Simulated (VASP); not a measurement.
All values below come from PBEsol GGA, VASP's PBE PAW potentials (set 64) (plane waves; VASP).

VASP input:

File POSCAR:
```
KCl
1
   -0.0000000000     2.6592013386     2.6592013386
    2.6592013386    -0.0000000000     2.6592013386
    2.6592013386     2.6592013386     0.0000000000
K Cl
1 1
Direct
  0.0000000000   0.0000000000   1.0000000000
  0.5000000000   0.5000000000   0.5000000000
```

INCAR:
```
SYSTEM=KCl
PREC=Accurate; ENCUT=500; LREAL=F
LASPH=T
EDIFF=1E-6; NELM=100; ALGO=Normal
ISMEAR=0; SIGMA=0.05
GGA=PS
IBRION=2; NSW=40; ISIF=3
EDIFFG=-0.02; PSTRESS=300
LWAVE=F; LCHARG=F
```

**KPOINTS**
```
Automatic mesh
0
Gamma
9 9 9
0 0 0
```

POTCAR, in this order: K_sv Cl (PBE.64 set). Program: vasp_std.

Problem. What does the run give for the energy per atom (σ→0), without the pressure–volume term?

Solution. 
| Property | Value |
|---|---|
| energy per atom (σ→0) | -2.829 eV/atom |

### OSZICAR
```
...
DAV:   6    -0.566812341348E+01    0.23514E+00   -0.43909E-01   992   0.514E+00    0.763E+00
DAV:   7    -0.565597351823E+01    0.12150E-01   -0.18411E-01  1128   0.315E+00    0.280E+00
DAV:   8    -0.565694378730E+01   -0.97027E-03   -0.27690E-02  1028   0.171E+00    0.330E-01
DAV:   9    -0.565697425920E+01   -0.30472E-04   -0.86510E-04  1096   0.276E-01    0.127E-01
DAV:  10    -0.565714057625E+01   -0.16632E-03   -0.48195E-04  1044   0.195E-01    0.846E-02
DAV:  11    -0.565712304923E+01    0.17527E-04   -0.77725E-05  1048   0.894E-02    0.139E-02
DAV:  12    -0.565712370245E+01   -0.65323E-06   -0.82665E-06  1220   0.264E-02
   1 F= 0.13848489E+01 E0= 0.13848489E+01  d E =0.138485E+01
```

The compound is KCl in the rock salt structure. It was relaxed first under an external pressure of 30 GPa. At this pressure the stable phase of KCl is the CsCl type, so the rock salt structure is held here only by its symmetry. With PSTRESS set, F and E0 in the last line of OSZICAR are the enthalpy of the cell, with the pressure–volume term included; the energy itself is in the DAV lines.
